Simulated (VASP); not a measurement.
A convergence study with VASP on TiC (rock salt): a few settings are varied, all else stays as given below, so the limit is that of these other settings. The cell's lengths are 1 % over those of the tabulated start and one atom is moved, so it is off equilibrium.

```xyz
2
Lattice="0.0000 2.1867 2.1867 2.1867 0.0000 2.1867 2.1867 2.1867 0.0000" Properties=species:S:1:pos:R:3 pbc="T T T"
Ti     0.0000     0.0000     0.0000
C      2.2473     2.1867     2.1867
```

These are PBE GGA, VASP's PBE PAW potentials (set 64) (plane waves; VASP) values and carry that method's errors. The last row used: 700 eV cut-off, 12×12×12 Γ-centred mesh, first-order Methfessel-Paxton smearing of 0.10 eV, potentials Ti_sv C.

```csv
setting,E (eV/atom),pressure (GPa),largest force (eV/Å),electronic steps
"ALGO = Normal, EDIFF = 1E-2",-9.3444,0.07,0.504,10
"ALGO = Normal, EDIFF = 1E-3",-9.3433,-6.46,0.503,12
"ALGO = Normal, EDIFF = 1E-4",-9.3433,-6.55,0.504,12
"ALGO = Normal, EDIFF = 1E-5",-9.3433,-6.12,0.504,14
"ALGO = Normal, EDIFF = 1E-6",-9.3433,-6.10,0.505,15
"ALGO = Normal, EDIFF = 1E-8",-9.3433,-6.10,0.505,19
"ALGO = Normal, EDIFF = 1E-9",-9.3433,-6.10,0.505,20
"ALGO = Fast, EDIFF = 1E-2",-9.3413,-9.40,0.502,11
"ALGO = Fast, EDIFF = 1E-3",-9.3429,-10.99,0.514,13
"ALGO = Fast, EDIFF = 1E-4",-9.3432,-8.54,0.508,17
"ALGO = Fast, EDIFF = 1E-5",-9.3433,-6.18,0.506,23
"ALGO = Fast, EDIFF = 1E-6",-9.3433,-6.11,0.505,34
"ALGO = Fast, EDIFF = 1E-7",-9.3433,-6.11,0.505,50
"ALGO = Fast, EDIFF = 1E-8",-9.3433,-6.10,0.505,72
"ALGO = All, EDIFF = 1E-3",-9.3430,-6.55,0.510,16
"ALGO = All, EDIFF = 1E-4",-9.3433,-6.35,0.502,19
"ALGO = All, EDIFF = 1E-5",-9.3433,-6.19,0.505,22
"ALGO = All, EDIFF = 1E-6",-9.3433,-6.13,0.505,27
"ALGO = All, EDIFF = 1E-7",-9.3433,-6.10,0.505,31
"ALGO = All, EDIFF = 1E-8",-9.3433,-6.10,0.505,38
"ALGO = All, EDIFF = 1E-9",-9.3433,-6.10,0.505,41
```

Left out are rungs that failed or repeat a setting and relaxations that didn't move; long series are thinned to 24 rows.

The compound is TiC in the rock salt structure. The cell was not relaxed at this level, it is distorted from the ideal structure.
